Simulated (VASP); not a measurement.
A convergence study with VASP on NaBr (rock salt): one setting is varied, all else stays as given below, so the limit is that of these other settings.

```yaml
crystal:
  lattice:
    - [0.00000, 2.98500, 2.98500]
    - [2.98500, 0.00000, 2.98500]
    - [2.98500, 2.98500, 0.00000]
  atoms:
    - { symbol: Na, position: [0.00000, 0.00000, 0.00000] }
    - { symbol: Br, position: [0.50000, 0.50000, 0.50000] }
```

Computed with PBE GGA, VASP's PBE PAW potentials (set 64) (plane waves; VASP). The tightest run used: 550 eV cut-off, 13×13×13 Monkhorst-Pack mesh, Gaussian smearing of 0.050 eV, potentials Na_pv Br.

Task: The settings run are 1×1×1 mesh; 2×2×2 mesh; 3×3×3 mesh; 4×4×4 mesh; 5×5×5 mesh; 6×6×6 mesh; 7×7×7 mesh; 8×8×8 mesh; 9×9×9 mesh; 10×10×10 mesh; 11×11×11 mesh; 12×12×12 mesh; 13×13×13 mesh. From which on does the stress (every component) stay within 0.1 GPa of the tightest run?

Result: From 4×4×4 mesh on: it is off by 0.00 there and by no more than 0.1 in any finer run, while 3×3×3 mesh is off by 0.27.
```tsv
setting	E (eV/atom)	pressure (GPa)	irreducible k-points	difference judged (GPa)
1×1×1 mesh	-0.4845	24.28	1	23.58
2×2×2 mesh	-3.0574	0.73	2	0.03
3×3×3 mesh	-3.0436	0.97	4	0.27
4×4×4 mesh	-3.0583	0.70	10	0.00
5×5×5 mesh	-3.0580	0.71	10	0.01
6×6×6 mesh	-3.0583	0.70	28	0.00
7×7×7 mesh	-3.0583	0.70	20	0.00
8×8×8 mesh	-3.0583	0.70	60	0.00
9×9×9 mesh	-3.0583	0.70	35	0.00
10×10×10 mesh	-3.0583	0.70	110	0.00
11×11×11 mesh	-3.0583	0.70	56	0.00
12×12×12 mesh	-3.0583	0.70	182	0.00
13×13×13 mesh	-3.0583	0.70	84	0.00
```

Left out are rungs that failed or repeat a setting and relaxations that didn't move; long series are thinned to 24 rows.

The compound is NaBr in the rock salt structure. The cell was not relaxed at this level.
